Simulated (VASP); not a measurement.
Computed with modified Becke-Johnson potential (mBJ), VASP's PBE PAW potentials (set 64) (plane waves; VASP).

A VASP calculation is set up with these files.

### POSCAR
```
N
4.1672550
  1.0000001030   0.0000000000   0.0000000000
 -0.5000000515   0.8660254826   0.0000000000
  0.0000000000   0.0000000000   1.6827740751
N
4
Direct
  0.3333330000   0.6666670000   0.3293937169
  0.6666670000   0.3333330000   0.6706062831
  0.6666670000   0.3333330000   0.8293937169
  0.3333330000   0.6666670000   0.1706062831
```

File KPOINTS:
```
K-points
0
Gamma
  4 4 4
0 0 0
```

INCAR:
```
SYSTEM=N
PREC=Accurate; ENCUT=500; LREAL=.FALSE.
LASPH=.TRUE.
EDIFF=1E-6; NELM=200; ALGO=Normal
LMIXTAU=.TRUE.
ISMEAR=0; SIGMA=0.05
METAGGA=MBJ
ISIF=0
LWAVE=.FALSE.; LCHARG=.FALSE.
```

**KPOINTS_OPT**
```
k-points along high-symmetry lines
7
Line-mode
Reciprocal
  0.000000   0.000000   0.000000 ! GAMMA
  0.500000   0.000000   0.000000 ! M

  0.500000   0.000000   0.000000 ! M
  0.333333   0.333333   0.000000 ! K

  0.333333   0.333333   0.000000 ! K
  0.000000   0.000000   0.000000 ! GAMMA

  0.000000   0.000000   0.000000 ! GAMMA
  0.000000   0.000000   0.500000 ! A

  0.000000   0.000000   0.500000 ! A
  0.500000   0.000000   0.500000 ! L

  0.500000   0.000000   0.500000 ! L
  0.333333   0.333333   0.500000 ! H

  0.333333   0.333333   0.500000 ! H
  0.000000   0.000000   0.500000 ! A

  0.500000   0.000000   0.500000 ! L
  0.500000   0.000000   0.000000 ! M

  0.333333   0.333333   0.500000 ! H
  0.333333   0.333333   0.000000 ! K
```

POTCAR, in this order: N (PBE.64 set). Program: vasp_std. Read from the step before: WAVECAR.

Question: What will the output report for the number of irreducible k-points (NKPTS), largest plane-wave count, number of space-group operations, FFT grid (NGX, NGY, NGZ)?

Answer: 
```yaml
number of irreducible k-points (NKPTS): 12
largest_plane_wave_count: 2714
number_of_space_group_operations: 24
FFT grid (NGX, NGY, NGZ): 30 × 30 × 54
```

The structure comes from a computed database's N entry (P6_3/mmc); how it stands against other phases isn't given here. It was relaxed first. The k-mesh is coarse (spacing up to 0.44 per Å, 2π included), but the numbers above are setup counts, which don't depend on convergence. The run itself didn't reach self-consistency within its 200 steps. The cell's shape comes from a PBE relaxation.
